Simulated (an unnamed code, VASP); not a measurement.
# Two plane-wave programs on CdHgBr3

```xyz
5
Lattice="5.5355 0.0000 0.0000 0.0000 5.5355 0.0000 0.0000 0.0000 5.5355" Properties=species:S:1:pos:R:3 pbc="T T T"
Cd    2.7677    2.7677    2.7677
Hg    0.0000    0.0000    0.0000
Br    2.7677    0.0000    0.0000
Br    0.0000    0.0000    2.7677
Br    0.0000    2.7677    0.0000
```

Change from the starting cell: species swapped into the PrAlO3 type (Pm-3m, No. 221).

Alike in both runs: functional PBE; k mesh 4 × 4 × 4; occupations gaussian, width 0.1 eV; no spin polarisation.

The unnamed code relaxed the structure, and its values are those at the end. VASP's run is a single point on that final structure, the one shown.

|  | VASP | unnamed code |
| --- | --- | --- |
| version | VASP 6.6.1 | unnamed code |
| potentials or method | VASP PAW PBE potentials, release 64 (Cd, Hg, Br) | scalar-relativistic, plane waves, PAW |
| plane-wave cutoff (eV) | 520 | 420 |
| valence electrons in the cell | 45 | 61 |

The unnamed code gave:

- gap on the k mesh at the Fermi level (eV): none
- pressure (GPa): 0.1

Problem. What did VASP give for the same quantities?

Solution. gap on the k mesh at the Fermi level (eV): none; pressure (GPa): 0.2.

A gap of «none» marks a metal or a gap that the smearing closes. The functional is the same, so the differences come from potentials, cutoffs and numerics. The two sets of potentials don't hold the same shells in valence.

Caveats: an odd number of electrons without spin polarisation forces a metal; a magnetic or distorted state may lie lower. The runs have no spin-orbit coupling, so splittings on Hg are missing.

Time and hardware:

|  | unnamed code | VASP |
| --- | --- | --- |
| wall time | 29 s | not given |
| run on | 1 thread | 1 core |
| processor | Arm Neoverse V2 | Intel Xeon 6975P-C (Granite Rapids) |
| launch command | `dft run input.yaml --threads 1 --pin off --max-ram 2048MiB --backend cpu --events-out ev --progress --plain --runs-dir out` | `mpirun -np 1 vasp_std > vasp.out` |

Each run was timed once on a shared host, so it is rough. The unnamed code's time covers its whole relaxation, of 7 steps. The unnamed code was a development build. These times show the scale of the cost.
